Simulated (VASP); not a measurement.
Write the native input for VASP 6.6.1 that does the following.

```yaml
Task: single point
Functional: RPBE
Potentials_or_basis: VASP PAW PBE potentials, release 64 (Zr_sv, Cl)
Cutoff: 400 eV
k_mesh: 1 × 1 × 1
Occupations: gaussian, width 0.01 eV
Spin: no spin polarisation
Further_INCAR_settings: ALGO = Normal; EDIFF = 1e-06; ISYM = 0
```

The structure of ZrCl4 lies in POSCAR:

```
ZrCl4                                   
1.0
   13.7674073818      0.0000000000      0.0000000000
    0.0000000000     14.2674073818      0.0000000000
    0.0000000000      0.0000000000     14.7674073818
  Zr              Cl            
     1     4
Selective dynamics
Direct
     0.5000023444999968    0.5035077607999980    0.5000043041999973   F   F   F
     0.3905314470680618    0.3947527035764292    0.4416739157008691   T   T   T
     0.5920159629978786    0.4335475843656540    0.6137204569694555   T   T   T
     0.6023524340309279    0.5553172806446207    0.3849028833757390   T   T   T
     0.4151021651186265    0.6304010856861756    0.5596981285562631   T   T   T
```

One way to write it, as run:

INCAR

```
SYSTEM = ZrCl4
ALGO = Normal
EDIFF = 1E-6
ENCUT = 400
GGA = RP
ISIF = 2
ISMEAR = 0
ISYM = 0
LASPH = .TRUE.
LCHARG = .FALSE.
LREAL = .FALSE.
LWAVE = .FALSE.
NELM = 60
PREC = Accurate
SIGMA = 0.01
```

KPOINTS

```
k-points
0
G
  1 1 1
  0 0 0
```

Potentials or basis: VASP PAW PBE potentials, release 64 (Zr_sv, Cl).

Run with:

```bash
$ cat potpaw_PBE.64/Zr_sv/POTCAR potpaw_PBE.64/Cl/POTCAR > POTCAR
$ mpirun -np 1 vasp_gam > vasp.out
```

Results of the run:

| Property | Result |
| --- | --- |
| Largest force | 0.242 eV/Å |
| Gap between the frontier levels | 4.82 eV |

Caveat: the PAW data sets were made with another functional, which shifts forces and pressure a little.

It took 3.4 min on 1 thread of Intel(R) Xeon(R) Platinum 8259CL CPU @ 2.50GHz (Skylake/Cascade Lake), with other jobs on the host, peak memory 1.2 GiB.
